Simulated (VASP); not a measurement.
```
Zr
1.0
    5.18172     0.00000     0.00000
    0.00000     3.22982     0.00000
    0.00000     0.00000    26.18762
Zr
8
Direct
  0.25000   0.50000   0.35759
  0.75000   0.00000   0.32198
  0.25000   0.00000   0.46440
  0.75000   0.50000   0.42879
  0.25000   0.50000   0.57121
  0.75000   0.00000   0.53560
  0.25000   0.00000   0.67802
  0.75000   0.50000   0.64241
```

Calculation: PBE GGA, VASP's PBE PAW potentials (set 64) (plane waves; VASP). Run with PREC = Normal, EDIFF = 1E-5, 400 eV cut-off, 6×9×1 Γ-centred mesh, first-order Methfessel-Paxton smearing of 0.10 eV, potentials Zr_sv.

### Question
The ions are relaxed. What does this cell relax into?

### Answer

```
Zr
1.0
    5.18172     0.00000     0.00000
    0.00000     3.22982     0.00000
    0.00000     0.00000    26.18762
Zr
8
Direct
  0.25000   0.50000   0.35926
  0.75000   0.00000   0.32630
  0.25000   0.00000   0.46520
  0.75000   0.50000   0.42815
  0.25000   0.50000   0.57185
  0.75000   0.00000   0.53480
  0.25000   0.00000   0.67370
  0.75000   0.50000   0.64074
```

### Question
How much energy does the relaxation gain?

### Answer
The energy (σ→0) changes by -7.0 meV/atom, in 8 ionic steps.

The cell is a thin slab with vacuum, built from Zr (hcp): (100) face.
